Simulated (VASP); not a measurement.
Data:

```
PbS
1.0
    0.00000     2.94998     2.94998
    2.94998     0.00000     2.94998
    2.94998     2.94998     0.00000
Pb S
1 1
Direct
  0.00000   0.00000   0.00000
  0.50000   0.50000   0.50000
```

Calculation: PBEsol GGA, VASP's PBE PAW potentials (set 64) (plane waves; VASP). Numerical set-up: 480 eV cut-off, 8×8×8 Γ-centred mesh, Gaussian smearing of 0.050 eV, potentials Pb_d S, no spin–orbit coupling (which shifts the gaps of lead compounds markedly).

Each relaxation starts from this cell; other phases were not tried.

### Question
The cell is relaxed at 2 GPa. What happens?

### Answer
The volume per atom goes from 25.67 to 24.89 Å³ (-3.0 %), and the cell becomes a = b = c = 5.8397 Å, α = β = γ = 90.00°, space group Fm-3m. The gap on the mesh goes from 0.19 to 0.07 eV.

### Question
The cell is relaxed at 10 GPa. What happens?

### Answer
The volume per atom goes from 25.67 to 22.56 Å³ (-12.1 %), and the cell becomes a = 5.652 Å, b = 5.652 Å, c = 5.652 Å, α = 90.00°, β = 90.00°, γ = 90.00°, space group Fm-3m. The gap on the mesh, at L, goes from 0.19 to 0.40 eV. This is no plain widening: the gap at L first shrinks under pressure, closes and reopens with the band edges swapped. Without spin–orbit coupling such inverted bands can cross between the mesh points, so the 0.40 eV is the separation at L and not a true band gap.

Failed runs are left out, and for metals the shear rows, which the mesh's noise covers.

The compound is PbS in the rock salt structure.
